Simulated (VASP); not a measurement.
# CaCdTeO (P6_3mc) in VASP: single point with PBEsol

Aim: the single point of CaCdTeO with PBEsol.

Everything below comes from runs of VASP 6.6.1. Logs are shortened: lines on timing, memory, paths and dates and some standing lists are left out, and cuts for length are marked.

## Step 1: The cell of the first run

The structure is hexagonal, space group P6_3mc (No. 186). The conventional cell has a = 4.024 Å, b = 4.024 Å, c = 12.625 Å, α = 90.00°, β = 90.00°, γ = 120.00°. Ca (site symmetry 3m) has 3 O at 2.37 Å within 3.1 Å. Cd (site symmetry 3m) has 1 O at 2.10 Å and 3 Te at 2.73 Å within 2.8 Å. Within 3.7 Å of Te (site symmetry 3m) lie 3 Cd at 2.73 Å and 3 Ca at 3.28 Å and 3 O at 3.63 Å. Within 2.8 Å of O (site symmetry 3m) lie 1 Cd at 2.10 Å and 3 Ca at 2.37 Å.

## Step 2: Single point, PBEsol

INCAR reads:

```
SYSTEM = CaCdTeO
PREC = Accurate ; ENCUT = 520
EDIFF = 1E-7 ; ISMEAR = 0
SIGMA = 0.01 ; LREAL = .False.
LASPH = .True. ; NELM = 100
ALGO = Normal ; ISIF = 2
LWAVE = .False. ; LCHARG = .False.
GGA = PS ; NBANDS = 44
```

KPOINTS reads:

```
Automatic mesh
0
Gamma
  8 8 2
  0 0 0
```

POSCAR reads:

```
CaCdTeO
1.0
    4.0242151545      0.0000000000      0.0000000000
   -2.0121075773      3.4850725540      0.0000000000
    0.0000000000      0.0000000000     12.6247465098
Ca Cd Te O
2 2 2 2
Direct
    0.3333333333      0.6666666667      0.7169541152
    0.6666666667      0.3333333333      0.2169541152
    0.0000000000      0.0000000000      0.5141320925
    0.0000000000      0.0000000000      1.0141320925
    0.6666666667      0.3333333333      0.9008930242
    0.3333333333      0.6666666667      0.4008930242
    0.0000000000      0.0000000000      0.1803297681
    0.0000000000      0.0000000000      0.6803297681
```

Potentials or basis: VASP PAW PBE potentials, release 64 (Ca_sv, Cd, Te, O).

Started as:

```sh
$ cat potpaw_PBE.64/Ca_sv/POTCAR potpaw_PBE.64/Cd/POTCAR potpaw_PBE.64/Te/POTCAR potpaw_PBE.64/O/POTCAR > POTCAR
$ mpirun -np 1 vasp_std > vasp.out
```

OUTCAR:

```text
SYSTEM = CaCdTeO
   PREC = Accurate
   ENCUT = 520
   EDIFF = 1E-7
   ISMEAR = 0
   LREAL = .False.
   LASPH = .True.
   NELM = 100
   ISIF = 2
   GGA = PS

 ion  position               nearest neighbor table
   1  0.333  0.667  0.717-   8 2.37   8 2.37   8 2.37   5 3.28   5 3.28   5 3.28   3 3.46   3 3.46
                             3 3.46
   2  0.667  0.333  0.217-   7 2.37   7 2.37   7 2.37   6 3.28   6 3.28   6 3.28   4 3.46   4 3.46
                             4 3.46
   3  0.000  0.000  0.514-   8 2.10   6 2.73   6 2.73   6 2.73   1 3.46   1 3.46   1 3.46
   4  0.000  0.000  0.014-   7 2.10   5 2.73   5 2.73   5 2.73   2 3.46   2 3.46   2 3.46
   5  0.667  0.333  0.901-   4 2.73   4 2.73   4 2.73   1 3.28   1 3.28   1 3.28
   6  0.333  0.667  0.401-   3 2.73   3 2.73   3 2.73   2 3.28   2 3.28   2 3.28
   7  0.000  0.000  0.180-   4 2.10   2 2.37   2 2.37   2 2.37
   8  0.000  0.000  0.680-   3 2.10   1 2.37   1 2.37   1 2.37

  LATTYP: Found a hexagonal cell.
 ALAT       =     4.0242151545
 C/A-ratio  =     3.1371947138

  Lattice vectors:

 A1 = (   4.0242151545,   0.0000000000,   0.0000000000)
 A2 = (  -2.0121075773,   3.4850725540,   0.0000000000)
 A3 = (   0.0000000000,   0.0000000000,  12.6247465098)

Analysis of symmetry for initial positions (statically):
=====================================================================
 Subroutine PRICEL returns:
 Original cell was already a primitive cell.

 Routine SETGRP: Setting up the symmetry group for a
 hexagonal supercell.

 Subroutine GETGRP returns: Found 12 space group operations
 (whereof  6 operations were pure point group operations)
 out of a pool of 24 trial point group operations.

The static configuration has the point symmetry C_3v.
 The point group associated with its full space group is C_6v.

Analysis of symmetry for dynamics (positions and initial velocities):
=====================================================================
 Subroutine PRICEL returns:
 Original cell was already a primitive cell.

 Routine SETGRP: Setting up the symmetry group for a
 hexagonal supercell.

 Subroutine GETGRP returns: Found 12 space group operations
 (whereof  6 operations were pure point group operations)
 out of a pool of 24 trial point group operations.

The dynamic configuration has the point symmetry C_3v.
 The point group associated with its full space group is C_6v.

 Subroutine INISYM returns: Found 12 space group operations
 (whereof  6 operations are pure point group operations),
 and found     1 'primitive' translations

----------------------------------------------------------------------------------------

                                     Primitive cell

  volume of cell :     177.0581

  direct lattice vectors                    reciprocal lattice vectors
     4.024215155  0.000000000  0.000000000     0.248495660  0.143469036  0.000000000
    -2.012107577  3.485072554  0.000000000     0.000000000  0.286938072  0.000000000
     0.000000000  0.000000000 12.624746510     0.000000000  0.000000000  0.079209511

  length of vectors
     4.024215155  4.024215154 12.624746510     0.286938072  0.286938072  0.079209511

  position of ions in fractional coordinates (direct lattice)
     0.333333333  0.666666667  0.716954115
     0.666666667  0.333333333  0.216954115
     0.000000000  0.000000000  0.514132092
     0.000000000  0.000000000  0.014132092
     0.666666667  0.333333333  0.900893024
     0.333333333  0.666666667  0.400893024
     0.000000000  0.000000000  0.180329768
     0.000000000  0.000000000  0.680329768

  ion indices of the primitive-cell ions
   primitive index   ion index
                 1           1
                 2           2
                 3           3
                 4           4
                 5           5
                 6           6
                 7           7
                 8           8

----------------------------------------------------------------------------------------

 KPOINTS: Automatic mesh

Automatic generation of k-mesh.
 Grid dimensions read from file:
 generate k-points for:    8    8    2

 Generating k-lattice:

  Cartesian coordinates                     Fractional coordinates (reciprocal lattice)
     0.031061957  0.017933630  0.000000000     0.125000000  0.000000000  0.000000000
     0.000000000  0.035867259  0.000000000     0.000000000  0.125000000  0.000000000
     0.000000000  0.000000000  0.039604756     0.000000000  0.000000000  0.500000000

  Length of vectors
     0.035867259  0.035867259  0.039604756

  Shift w.r.t. Gamma in fractional coordinates (k-lattice)
     0.000000000  0.000000000  0.000000000

 Subroutine IBZKPT returns following result:
 ===========================================

 Found     20 irreducible k-points:

 Following reciprocal coordinates:
            Coordinates               Weight
  0.000000  0.000000  0.000000      1.000000
  0.125000  0.000000  0.000000      6.000000
  0.250000  0.000000  0.000000      6.000000
  0.375000  0.000000  0.000000      6.000000
  0.500000  0.000000  0.000000      3.000000
  0.125000  0.125000  0.000000      6.000000
[... 12 lines left out ...]
  0.250000  0.250000  0.500000      6.000000
  0.375000  0.250000  0.500000      6.000000
   k-points           NKPTS =     20   k-points in BZ     NKDIM =     20   number of bands    NBANDS=     44
   number of dos      NEDOS =    301   number of ions     NIONS =      8
   total plane-waves  NPLWV =  86400
   dimension x,y,z NGX =    30 NGY =   30 NGZ =   96
   dimension x,y,z NGXF=    60 NGYF=   60 NGZF=  192
   ions per type =               2   2   2   2
   NGX,Y,Z   is equivalent  to a cutoff of  12.39, 12.39, 12.64 a.u.
   NGXF,Y,Z  is equivalent  to a cutoff of  24.79, 24.79, 25.28 a.u.
 SYSTEM =  CaCdTeO
   PREC   = accura    normal or accurate (medium, high low for compatibility)
   ISTART =      0    job   : 0-new  1-cont  2-samecut
   ICHARG =      2    charge: 1-file 2-atom 10-const
   ISPIN  =      1    spin polarized calculation?
   LNONCOLLINEAR =      F non collinear calculations
   LSORBIT =      F    spin-orbit coupling
   LASPH  =      T    aspherical Exc in radial PAW
   ENCUT  =  520.0 eV  38.22 Ry    6.18 a.u.   7.48  7.48 23.47*2*pi/ulx,y,z
   NELM   =    100;   NELMIN=  2; NELMDL= -5     # of ELM steps
   EDIFF  = 0.1E-06   stopping-criterion for ELM
   LREAL  =      F    real-space projection
   EDIFFG = 0.1E-05   stopping-criterion for IOM
   NSW    =      0    number of steps for IOM
   IBRION =     -1    ionic relax: 0-MD 1-quasi-New 2-CG
   NFREE  =      0    steps in history (QN), initial steepest desc. (CG)
   ISIF   =      2    stress and relaxation
   ISYM   =      2    0-nonsym 1-usesym 2-fastsym
   POTIM  = 0.5000    time-step for ionic-motion
   TEBEG  =    0.0;   TEEND  =   0.0 temperature during run
   PSTRESS=    0.0 pullay stress
   NELECT =      68.0000    total number of electrons
   NUPDOWN=      -1.0000    fix difference up-down
   EMIN   =  10.00;   EMAX   =-10.00  energy-range for DOS
   EFERMI =   0.00;   METHOD = LEGACY
   ISMEAR =     0;   SIGMA  =   0.01  broadening in eV -4-tet -1-fermi 0-gaus
   EFERMI_NEDOS =   21; number of points for ismear=-14 and -15
   IALGO  =     38    algorithm
   IMIX   =      4    mixing-type and parameters
     AMIX     =   0.40;   BMIX     =  1.00
     AMIX_MAG =   1.60;   BMIX_MAG =  1.00
  volume/ion in A,a.u.               =      22.13       149.36
  Fermi-wavevector in a.u.,A,eV,Ry     =   1.189979  2.248734 19.266525  1.416050
  Thomas-Fermi vector in A             =   2.326074
   LORBIT       =      0    0 simple, 1 ext, 2 COOP (PROOUT), +10 PAW based schemes
   GGA     = PS    functional components
   LHFCALC =     F    Hartree Fock is set to
   AEXX    =    0.0000 exact exchange contribution
   IVDW    =     0    specifies the selected vdW correction
   LEPSILON=     F    determine dielectric tensor
   LRPA    =     F    only Hartree local field effects (RPA)
 non-spin polarized calculation
 Gauss-broadening in eV      SIGMA  =   0.01
  energy-cutoff  :      520.00
  volume of cell :      177.06
 maximum number of plane-waves:      4805
 NGX is ok and might be reduce to    30
   NGX = 15   NGY = 15   NGZ = 47

 number of electron      68.0000016 magnetization

 Free energy of the ion-electron system (eV)
  ---------------------------------------------------
  ext. energy  EPLUGINS =         0.00000000
  ---------------------------------------------------
  free energy    TOTEN  =       -35.58298305 eV

  energy without entropy =      -35.58298305  energy(sigma->0) =      -35.58298305

 E-fermi :   4.2952     XC(G=0):  -9.8300

 val. band max:        4.1566208061   @ k =   0.0000   0.0000   0.0000
 cond. band min:       4.7426029912   @ k =   0.0000   0.0000   0.0000
 fundamental gap:      0.5859821851
 Fermi energy:         4.2951547571

 k-point     1 :       0.0000    0.0000    0.0000
  band No.  band energies     occupation
      1     -36.1337      2.00000
      2     -36.1337      2.00000
      3     -17.4102      2.00000
      4     -17.4080      2.00000
      5     -17.1493      2.00000
      6     -17.1493      2.00000
[... 36 lines left out ...]
     43       8.4197      0.00000
     44       8.5759      0.00000

 k-point     2 :       0.1250    0.0000    0.0000
  band No.  band energies     occupation
      1     -36.1322      2.00000
      2     -36.1322      2.00000
      3     -17.4067      2.00000
      4     -17.4048      2.00000
      5     -17.1931      2.00000
      6     -17.1930      2.00000
[... 36 lines left out ...]
     43       8.6809      0.00000
     44       8.8377      0.00000

 k-point     3 :       0.2500    0.0000    0.0000
  band No.  band energies     occupation
      1     -36.1287      2.00000
      2     -36.1287      2.00000
      3     -17.4004      2.00000
      4     -17.3992      2.00000
      5     -17.2917      2.00000
      6     -17.2914      2.00000
[... 36 lines left out ...]
     43       8.7424      0.00000
     44       9.3061      0.00000

 k-point     4 :       0.3750    0.0000    0.0000
  band No.  band energies     occupation
      1     -36.1251      2.00000
      2     -36.1251      2.00000
      3     -17.4163      2.00000
      4     -17.4159      2.00000
      5     -17.3618      2.00000
      6     -17.3615      2.00000
[... 694 lines left out ...]
     43       8.7774      0.00000
     44       8.7774      0.00000

 k-point    19 :       0.2500    0.2500    0.5000
  band No.  band energies     occupation
      1     -36.1237      2.00000
      2     -36.1237      2.00000
      3     -17.4194      2.00000
      4     -17.4194      2.00000
      5     -17.3662      2.00000
      6     -17.3662      2.00000
[... 36 lines left out ...]
     43       9.2777      0.00000
     44       9.2779      0.00000

 k-point    20 :       0.3750    0.2500    0.5000
  band No.  band energies     occupation
      1     -36.1226      2.00000
      2     -36.1226      2.00000
      3     -17.4314      2.00000
      4     -17.4314      2.00000
      5     -17.3686      2.00000
      6     -17.3686      2.00000
[... 36 lines left out ...]
     43       9.2746      0.00000
     44       9.2746      0.00000

------------------------ aborting loop because EDIFF is reached ----------------------------------------

  FORCE on cell =-STRESS in cart. coord.  units (eV):
  Direction    XX          YY          ZZ          XY          YZ          ZX
  --------------------------------------------------------------------------------------
  -------------------------------------------------------------------------------------
  Total        3.0981357      3.0981357      3.9479272     -0.0000000      0.0000000     -0.0000000
  in kB       28.0346624     28.0346624     35.7243253     -0.0000000      0.0000000     -0.0000000
  external PRESSURE =      30.5978833 kB  Pullay stress =       0.0000000 kB

 VOLUME and BASIS-vectors are now :
 -----------------------------------------------------------------------------
  energy-cutoff  :      520.00
  volume of cell :      177.06
      direct lattice vectors                 reciprocal lattice vectors
     4.024215155  0.000000000  0.000000000     0.248495660  0.143469036  0.000000000
    -2.012107577  3.485072554  0.000000000     0.000000000  0.286938072  0.000000000
     0.000000000  0.000000000 12.624746510     0.000000000  0.000000000  0.079209511

 POSITION                                       TOTAL-FORCE (eV/Angst)
 -----------------------------------------------------------------------------------
     -0.00000      2.32338      9.05136        -0.000000      0.000000      0.031146
      2.01211      1.16169      2.73899         0.000000      0.000000      0.031146
      0.00000      0.00000      6.49079         0.000000     -0.000000     -0.136196
      0.00000      0.00000      0.17841        -0.000000      0.000000     -0.136196
      2.01211      1.16169     11.37355         0.000000      0.000000     -0.150862
     -0.00000      2.32338      5.06117        -0.000000     -0.000000     -0.150862
      0.00000      0.00000      2.27662        -0.000000      0.000000      0.255912
      0.00000      0.00000      8.58899        -0.000000      0.000000      0.255912
 -----------------------------------------------------------------------------------
    total drift:                                0.000000     -0.000000     -0.000486

  FREE ENERGIE OF THE ION-ELECTRON SYSTEM (eV)
  ---------------------------------------------------
  free  energy   TOTEN  =       -35.5829830469 eV

  energy  without entropy=      -35.5829830469  energy(sigma->0) =      -35.58298305
```

Wall time 3.3 min (1 thread of Intel Xeon Platinum 8488C (Sapphire Rapids), shared host); peak memory 0.38 GiB.

What came out:

```yaml
Free_energy: -35.5830 eV
Pressure: 3.1 GPa
Largest_force: 0.256 eV/Å
Band_gap_on_the_k_mesh: 0.59 eV
```

Forces in eV/Å, atoms in the order of the input:
```
Ca   0.000  0.000  0.031
Ca   0.000  0.000  0.031
Cd   0.000  0.000 -0.136
Cd   0.000  0.000 -0.136
Te   0.000  0.000 -0.151
Te   0.000  0.000 -0.151
O    0.000  0.000  0.256
O    0.000  0.000  0.256
```

Levels at points of the mesh, in eV from the valence-band top:
| k point | band 30 | band 31 | band 32 | band 33 | band 34 | band 35 | band 36 | band 37 | band 38 | band 39 |
| --- | --- | --- | --- | --- | --- | --- | --- | --- | --- | --- |
| (0.00, 0.00, 0.00) | -1.64 | -0.11 | -0.11 | 0.00 | 0.00 | 0.59 | 2.68 | 3.07 | 3.36 | 3.96 |
| (0.50, 0.00, 0.00) | -2.86 | -2.71 | -1.81 | -1.43 | -1.23 | 1.33 | 1.84 | 2.56 | 2.57 | 3.16 |
| (0.00, 0.00, 0.50) | -2.40 | -0.06 | -0.06 | -0.06 | -0.06 | 1.57 | 1.57 | 3.12 | 3.12 | 4.08 |
| (0.50, 0.00, 0.50) | -2.90 | -2.17 | -2.17 | -1.33 | -1.33 | 1.56 | 1.56 | 2.65 | 2.65 | 3.40 |

Caveat: the cell stands under pressure; the PAW data sets were made with another functional, which shifts forces and pressure a little; spin-orbit coupling is left out, which moves the levels of the heavy elements. A k mesh can miss the band edges.
